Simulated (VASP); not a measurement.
The cell holds one Sr (fcc) (210) slab, with vacuum along c, ions free to move until forces fall under 0.03 eV/Å, no reconstruction beyond this cell, dipole correction on.

Consider the following.

```
Sr
1.0
    7.37221     0.00000     0.00000
    4.91480     5.49492     0.00000
    0.00000     0.00000    25.61824
Sr
8
Direct
  0.44767   0.44767   0.31657
  0.74955   0.74955   0.37046
  0.05006   0.05006   0.42024
  0.35156   0.35156   0.47257
  0.64844   0.64844   0.52743
  0.94994   0.94994   0.57976
  0.25045   0.25045   0.62954
  0.55233   0.55233   0.68343
```

Method: PBE GGA, VASP's PBE PAW potentials (set 64) (plane waves; VASP 6.6.1). Numerical set-up: 400 eV cut-off, 5×5×1 Γ-centred mesh, first-order Methfessel-Paxton smearing of 0.10 eV, potentials Sr_sv.

Slab and bulk use different k-meshes, so the surface energy is good to a few per cent at best.

* **surface energy**: 0.42 J/m^2
* **work function**: 2.50 eV
* **band gap (on the k-mesh)**: none (metal, semimetal or under 0.01 eV)

The cell is a thin slab with vacuum, built from Sr (fcc): (210) face.
